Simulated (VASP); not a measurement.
All values below come from PBE GGA + U (Dudarev), VASP's PBE PAW potentials (set 64) (plane waves; VASP).

Input for VASP

### POSCAR
```
MnSb
1
    2.1063000000    -3.6482190000     0.0000000000
    2.1063000000     3.6482190000     0.0000000000
    0.0000000000     0.0000000000     5.9058000000
Mn Sb
2 2
Direct
  0.0000000000   0.0000000000   0.5000000000
  0.0000000000   0.0000000000   0.0000000000
  0.3333330000   0.6666670000   0.2500000000
  0.6666670000   0.3333330000   0.7500000000
```

### INCAR
```
! general
SYSTEM   =MnSb
PREC     =Accurate
ENCUT    =400
LREAL    =.False.
LASPH    =.True.

! electronic loop
EDIFF    =1E-6
NELM     =100
ALGO     =Normal
LMAXMIX  =4

! smearing
ISMEAR   =1
SIGMA    =0.1

! functional
GGA      =PE

! spin
ISPIN    =2
MAGMOM   =3.6 3.6 0.0 0.0

! DFT+U
LDAU     =.True.
LDAUTYPE =2
LDAUL    =2 -1
LDAUU    =6.0 0
LDAUJ    =0 0
LDAUPRINT=1

! ions
ISIF     =2

! output
LWAVE    =.False.
LCHARG   =.False.
LORBIT   =10
```

File KPOINTS:
```
Automatic mesh
0
Gamma
8 8 5
0 0 0
```

POTCAR, in this order: Mn_pv Sb (PBE.64 set). Program: vasp_std.

The resulting files:

### OSZICAR
```
       N       E                     dE             d eps       ncg     rms          rms(c)
DAV:   1     0.273059340016E+03    0.27306E+03   -0.16808E+04  3640   0.111E+03
DAV:   2    -0.320015373457E+01   -0.27626E+03   -0.26608E+03  3226   0.334E+02
DAV:   3    -0.174925026618E+02   -0.14292E+02   -0.13910E+02  3774   0.832E+01
DAV:   4    -0.177951020800E+02   -0.30260E+00   -0.30128E+00  3472   0.116E+01
DAV:   5    -0.178010139328E+02   -0.59119E-02   -0.59112E-02  3650   0.195E+00    0.133E+01
DAV:   6    -0.206434526228E+02   -0.28424E+01   -0.27527E+01  3228   0.526E+01    0.189E+01
DAV:   7    -0.210995559071E+02   -0.45610E+00   -0.31067E+00  3234   0.168E+01    0.769E+00
DAV:   8    -0.210590356898E+02    0.40520E-01   -0.40330E-01  3728   0.637E+00    0.414E+00
DAV:   9    -0.210598530371E+02   -0.81735E-03   -0.99445E-02  3514   0.279E+00    0.916E-01
DAV:  10    -0.210608998299E+02   -0.10468E-02   -0.26711E-02  3548   0.160E+00    0.346E-01
DAV:  11    -0.210616603262E+02   -0.76050E-03   -0.20370E-03  3300   0.306E-01    0.150E-01
DAV:  12    -0.210617206733E+02   -0.60347E-04   -0.23867E-04  3620   0.164E-01    0.665E-02
DAV:  13    -0.210617495494E+02   -0.28876E-04   -0.64230E-05  3688   0.572E-02    0.323E-02
DAV:  14    -0.210617519553E+02   -0.24058E-05   -0.67641E-06  3606   0.257E-02    0.101E-02
DAV:  15    -0.210617506150E+02    0.13403E-05   -0.22549E-06  2704   0.102E-02    0.509E-03
DAV:  16    -0.210617508596E+02   -0.24464E-06   -0.79863E-07  2078   0.708E-03
   1 F= -.21061751E+02 E0= -.21061702E+02  d E =-.145922E-03  mag=     8.2307
```

OUTCAR:
```
------------------------ aborting loop because EDIFF is reached ----------------------------------------
  FORCE on cell =-STRESS in cart. coord.  units (eV):
  Direction    XX          YY          ZZ          XY          YZ          ZX
  --------------------------------------------------------------------------------------
  Total        3.0194792      3.0194798      4.2399091      0.0000000      0.0000000     -0.0000000
  in kB       53.3006821     53.3006933     74.8440476      0.0000000      0.0000000     -0.0000000
  external PRESSURE =      60.4818077 kB  Pullay stress =       0.0000000 kB
  volume of cell :       90.76
      direct lattice vectors                 reciprocal lattice vectors
     2.106300000 -3.648219000  0.000000000     0.237383089 -0.137053176  0.000000000
     2.106300000  3.648219000  0.000000000     0.237383089  0.137053176  0.000000000
     0.000000000  0.000000000  5.905800000     0.000000000  0.000000000  0.169325070
 POSITION                                       TOTAL-FORCE (eV/Angst)
 -----------------------------------------------------------------------------------
      0.00000      0.00000      2.95290         0.000000     -0.000000      0.000000
      0.00000      0.00000      0.00000         0.000000      0.000000      0.000000
      2.10630      1.21608      1.47645         0.000000     -0.000000      0.000000
      2.10630     -1.21608      4.42935        -0.000000     -0.000000      0.000000
 -----------------------------------------------------------------------------------
    total drift:                                0.000000      0.000000      0.000000
  FREE ENERGIE OF THE ION-ELECTRON SYSTEM (eV)
  ---------------------------------------------------
  free  energy   TOTEN  =       -21.0617508596 eV

  energy  without entropy=      -21.0616049374  energy(sigma->0) =      -21.06170222

 total charge

# of ion       s       p       d       tot
------------------------------------------
    1        0.282   6.222   4.894  11.398
    2        0.282   6.222   4.894  11.398
    3        1.156   1.319   0.028   2.503
    4        1.156   1.319   0.028   2.503
--------------------------------------------------
tot          2.876  15.081   9.844  27.802

 magnetization (x)

# of ion       s       p       d       tot
------------------------------------------
    1        0.047   0.031   4.331   4.409
    2        0.047   0.031   4.331   4.409
    3        0.013  -0.260   0.003  -0.244
    4        0.013  -0.260   0.003  -0.244
--------------------------------------------------
tot          0.121  -0.459   8.669   8.330
```
(Selected blocks of OUTCAR.)

The moments were started parallel, and other spin orders were not tried in this run.

The compound is MnSb in the NiAs type structure. The cell was not relaxed at this level. The run is one of a series of settings (LDAU = .TRUE., LDAUJ = 0 0, LDAUL = 2 -1, LDAUTYPE = 2, LDAUU = 6.0 0 against the base run), some of them coarse on purpose.
